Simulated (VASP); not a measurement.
# BiPd3 (Pm-3m) in VASP: a series of runs

BiPd3 is run at these levels: PBEsol; tasks: relaxation of cell and atoms, single point.

Everything below comes from runs of VASP 6.6.1. Logs are shortened: lines on timing, memory, paths and dates and some standing lists are left out, and cuts for length are marked.

### 1 The cell of the first run

The structure is cubic, space group Pm-3m (No. 221). The conventional cell has a = 4.065 Å, b = 4.065 Å, c = 4.065 Å, α = 90.00°, β = 90.00°, γ = 90.00°. Bi (site symmetry m-3m) has 12 Pd at 2.87 Å within 3.8 Å. Pd (site symmetry 4/mmm) has 4 Bi at 2.87 Å and 8 Pd at 2.87 Å within 3.8 Å.

### 2 Relaxation of cell and atoms, PBEsol

File INCAR:

```
SYSTEM = BiPd3
PREC = Accurate
ENCUT = 500
EDIFF = 1E-7
ISMEAR = -1
SIGMA = 0.05
LREAL = .FALSE.
LASPH = .TRUE.
NELM = 120
ALGO = Normal
ISIF = 3
LWAVE = .FALSE.
LCHARG = .FALSE.
GGA = PS
IBRION = 2
NSW = 60
EDIFFG = -0.03
GGA_COMPAT = .FALSE.
NELMIN = 4
```

File KPOINTS:

```
regular mesh
0
G
  4 4 4
  0 0 0
```

File POSCAR:

```
BiPd3
1.0
    4.0647427742      0.0000000000      0.0000000000
    0.0000000000      4.0647427742      0.0000000000
    0.0000000000      0.0000000000      4.0647427742
Bi Pd
1 3
Direct
    0.0000000000      0.0000000000      0.0000000000
    0.0000000000      0.5000000000      0.5000000000
    0.5000000000      0.0000000000      0.5000000000
    0.5000000000      0.5000000000      0.0000000000
```

Potentials or basis: VASP PAW PBE potentials, release 64 (Bi_d, Pd).

Launch:

```sh
$ cat potpaw_PBE.64/Bi_d/POTCAR potpaw_PBE.64/Pd/POTCAR > POTCAR
$ mpirun -np 1 vasp_std > vasp.out
```

OUTCAR:

```text
SYSTEM = BiPd3
   PREC = Accurate
   ENCUT = 500
   EDIFF = 1E-7
   ISMEAR = -1
   LREAL = .FALSE.
   LASPH = .TRUE.
   NELM = 120
   ISIF = 3
   GGA = PS
   IBRION = 2
   NSW = 60
   EDIFFG = -0.03
   NELMIN = 4

 ion  position               nearest neighbor table
   1  0.000  0.000  0.000-   2 2.87   3 2.87   4 2.87   2 2.87   3 2.87   2 2.87   4 2.87   2 2.87
                             3 2.87   4 2.87   3 2.87   4 2.87
   2  0.000  0.500  0.500-   1 2.87   3 2.87   4 2.87   1 2.87   4 2.87   1 2.87   3 2.87   1 2.87
                             3 2.87   4 2.87   4 2.87   3 2.87
   3  0.500  0.000  0.500-   1 2.87   2 2.87   4 2.87   1 2.87   4 2.87   2 2.87   4 2.87   4 2.87
                             1 2.87   2 2.87   1 2.87   2 2.87
   4  0.500  0.500  0.000-   1 2.87   2 2.87   3 2.87   2 2.87   3 2.87   1 2.87   3 2.87   3 2.87
                             1 2.87   2 2.87   2 2.87   1 2.87

  LATTYP: Found a simple cubic cell.
 ALAT       =     4.0647427742

  Lattice vectors:

 A1 = (   4.0647427742,   0.0000000000,   0.0000000000)
 A2 = (   0.0000000000,   4.0647427742,   0.0000000000)
 A3 = (   0.0000000000,   0.0000000000,   4.0647427742)

Analysis of symmetry for initial positions (statically):
=====================================================================
 Subroutine PRICEL returns:
 Original cell was already a primitive cell.

 Routine SETGRP: Setting up the symmetry group for a
 simple cubic supercell.

 Subroutine GETGRP returns: Found 48 space group operations
 (whereof 48 operations were pure point group operations)
 out of a pool of 48 trial point group operations.

The static configuration has the point symmetry O_h .

Analysis of symmetry for dynamics (positions and initial velocities):
=====================================================================
 Subroutine PRICEL returns:
 Original cell was already a primitive cell.

 Routine SETGRP: Setting up the symmetry group for a
 simple cubic supercell.

 Subroutine GETGRP returns: Found 48 space group operations
 (whereof 48 operations were pure point group operations)
 out of a pool of 48 trial point group operations.

The dynamic configuration has the point symmetry O_h .

 Subroutine INISYM returns: Found 48 space group operations
 (whereof 48 operations are pure point group operations),
 and found     1 'primitive' translations

----------------------------------------------------------------------------------------

                                     Primitive cell

[... 81 lines left out ...]
   EDIFFG = -.3E-01   stopping-criterion for IOM
   NSW    =     60    number of steps for IOM
   IBRION =      2    ionic relax: 0-MD 1-quasi-New 2-CG
   NFREE  =      1    steps in history (QN), initial steepest desc. (CG)
   ISIF   =      3    stress and relaxation
   ISYM   =      2    0-nonsym 1-usesym 2-fastsym
   POTIM  = 0.5000    time-step for ionic-motion
   TEBEG  =    0.0;   TEEND  =   0.0 temperature during run
   PSTRESS=    0.0 pullay stress
   NELECT =      45.0000    total number of electrons
   NUPDOWN=      -1.0000    fix difference up-down
   EMIN   =  10.00;   EMAX   =-10.00  energy-range for DOS
   EFERMI =   0.00;   METHOD = LEGACY
   ISMEAR =    -1;   SIGMA  =   0.05  broadening in eV -4-tet -1-fermi 0-gaus
   EFERMI_NEDOS =   21; number of points for ismear=-14 and -15
   IALGO  =     38    algorithm
   IMIX   =      4    mixing-type and parameters
     AMIX     =   0.40;   BMIX     =  1.00
     AMIX_MAG =   1.60;   BMIX_MAG =  1.00
  volume/ion in A,a.u.               =      16.79       113.30
  Fermi-wavevector in a.u.,A,eV,Ry     =   1.432559  2.707144 27.922231  2.052226
  Thomas-Fermi vector in A             =   2.552174
   LORBIT       =      0    0 simple, 1 ext, 2 COOP (PROOUT), +10 PAW based schemes
   GGA     = PS    functional components
   LHFCALC =     F    Hartree Fock is set to
   AEXX    =    0.0000 exact exchange contribution
   IVDW    =     0    specifies the selected vdW correction
   LEPSILON=     F    determine dielectric tensor
   LRPA    =     F    only Hartree local field effects (RPA)
 conjugate gradient relaxation of ions
 non-spin polarized calculation
  energy-cutoff  :      500.00
  volume of cell :       67.16
 maximum number of plane-waves:      1743
 NGX is ok and might be reduce to    30
   NGX = 15   NGY = 15   NGZ = 15

 number of electron      44.9999997 magnetization

 Free energy of the ion-electron system (eV)
  ---------------------------------------------------
  ext. energy  EPLUGINS =         0.00000000
  ---------------------------------------------------
  free energy    TOTEN  =       -23.07745865 eV

  energy without entropy =      -23.03899875  energy(sigma->0) =      -23.05822870

 E-fermi :  10.9025     XC(G=0): -12.8895

 val. band max:       10.8506862161   @ k =   0.2500   0.2500   0.0000
 cond. band min:      10.9198629906   @ k =   0.5000   0.5000   0.5000
 fundamental gap:      0.0691767745
 Fermi energy:        10.9025173035

 k-point     1 :       0.0000    0.0000    0.0000
  band No.  band energies     occupation
      1     -12.5562      2.00000
      2     -12.5562      2.00000
      3     -12.5319      2.00000
      4     -12.5319      2.00000
      5     -12.5319      2.00000
      6      -2.4411      2.00000
[... 289 lines left out ...]
     26      14.7647      0.00000
     27      14.7647      0.00000

------------------------ aborting loop because EDIFF is reached ----------------------------------------

  FORCE on cell =-STRESS in cart. coord.  units (eV):
  Direction    XX          YY          ZZ          XY          YZ          ZX
  --------------------------------------------------------------------------------------
  -------------------------------------------------------------------------------------
  Total        0.0475411      0.0475411      0.0475411     -0.0000000     -0.0000000     -0.0000000
  in kB        1.1341758      1.1341758      1.1341758     -0.0000000     -0.0000000     -0.0000000
  external PRESSURE =       1.1341758 kB  Pullay stress =       0.0000000 kB

 VOLUME and BASIS-vectors are now :
 -----------------------------------------------------------------------------
  energy-cutoff  :      500.00
  volume of cell :       67.16
      direct lattice vectors                 reciprocal lattice vectors
     4.064742774  0.000000000  0.000000000     0.246018028  0.000000000  0.000000000
     0.000000000  4.064742774  0.000000000     0.000000000  0.246018028  0.000000000
     0.000000000  0.000000000  4.064742774     0.000000000  0.000000000  0.246018028

 POSITION                                       TOTAL-FORCE (eV/Angst)
 -----------------------------------------------------------------------------------
      0.00000      0.00000      0.00000         0.000000      0.000000      0.000000
      0.00000      2.03237      2.03237         0.000000      0.000000      0.000000
      2.03237      0.00000      2.03237         0.000000      0.000000      0.000000
      2.03237      2.03237      0.00000         0.000000      0.000000      0.000000
 -----------------------------------------------------------------------------------
    total drift:                                0.000000      0.000000     -0.000000

  FREE ENERGIE OF THE ION-ELECTRON SYSTEM (eV)
  ---------------------------------------------------
  free  energy   TOTEN  =       -23.0774586522 eV

  energy  without entropy=      -23.0389987478  energy(sigma->0) =      -23.05822870

 reached required accuracy - stopping structural energy minimisation
```

OSZICAR:

```text
N       E                     dE             d eps       ncg     rms          rms(c)
DAV:   1     0.402476287790E+03    0.40248E+03   -0.21906E+04   540   0.182E+03
DAV:   2     0.588756474086E+01   -0.39659E+03   -0.38382E+03   571   0.465E+02
DAV:   3    -0.226550343709E+02   -0.28543E+02   -0.27278E+02   596   0.127E+02
DAV:   4    -0.236933067816E+02   -0.10383E+01   -0.10202E+01   613   0.235E+01
DAV:   5    -0.237314947404E+02   -0.38188E-01   -0.38153E-01   693   0.478E+00    0.111E+01
DAV:   6    -0.231835996823E+02    0.54790E+00   -0.16230E+00   591   0.103E+01    0.542E+00
DAV:   7    -0.230906030094E+02    0.92997E-01   -0.19785E-01   651   0.406E+00    0.263E+00
DAV:   8    -0.230797595669E+02    0.10843E-01   -0.50533E-02   620   0.161E+00    0.604E-01
DAV:   9    -0.230777192828E+02    0.20403E-02   -0.13993E-02   629   0.116E+00    0.103E-01
DAV:  10    -0.230774610662E+02    0.25822E-03   -0.12902E-03   622   0.383E-01    0.301E-02
DAV:  11    -0.230774595391E+02    0.15272E-05   -0.35034E-05   622   0.395E-02    0.800E-03
DAV:  12    -0.230774591017E+02    0.43740E-06   -0.48384E-06   655   0.199E-02    0.335E-03
DAV:  13    -0.230774586708E+02    0.43082E-06   -0.34808E-07   534   0.415E-03    0.295E-04
DAV:  14    -0.230774586522E+02    0.18625E-07   -0.14263E-08   306   0.119E-03
   1 F= -.23077459E+02 E0= -.23058229E+02  d E =-.230775E+02
```

CONTCAR:

```text
BiPd3
   1.00000000000000
     4.0647427742000000    0.0000000000000000    0.0000000000000000
     0.0000000000000000    4.0647427742000000    0.0000000000000000
     0.0000000000000000    0.0000000000000000    4.0647427742000000
  Bi              Pd
     1     3
Direct
     0.0000000000000000    0.0000000000000000    0.0000000000000000
     0.0000000000000000    0.5000000000000000    0.5000000000000000
     0.5000000000000000    0.0000000000000000    0.5000000000000000
     0.5000000000000000    0.5000000000000000    0.0000000000000000

  0.00000000E+00  0.00000000E+00  0.00000000E+00
  0.00000000E+00  0.00000000E+00  0.00000000E+00
  0.00000000E+00  0.00000000E+00  0.00000000E+00
  0.00000000E+00  0.00000000E+00  0.00000000E+00
```

Wall time 39 s (1 thread of Intel Xeon 8481C, shared host); peak memory 0.17 GiB.

What came out:

| Item | Value |
| --- | --- |
| Free energy | -23.0775 eV |
| Pressure after relaxing | 0.1 GPa |
| Band gap on the k mesh | zero (an odd number of electrons rules out a gap without spin polarisation) |

Final structure:
```
CELL_PARAMETERS angstrom
4.06474 0.00000 0.00000
0.00000 4.06474 0.00000
0.00000 0.00000 4.06474
ATOMIC_POSITIONS crystal
Bi 0.00000 0.00000 0.00000
Pd 0.00000 0.50000 0.50000
Pd 0.50000 0.00000 0.50000
Pd 0.50000 0.50000 0.00000
```

Caveat: the k points lie up to 0.39 Å⁻¹ apart in the final cell, too coarse for converged energies and pressures of a metal; the relaxation stopped at its first step, so nothing moved; the PAW data sets were made with another functional, which shifts forces and pressure a little; spin-orbit coupling is left out, which moves the levels of the heavy elements.

(Continued in part 2 of 2.)

The gap in the log of VASP goes by the Fermi energy; the results here count the filled bands.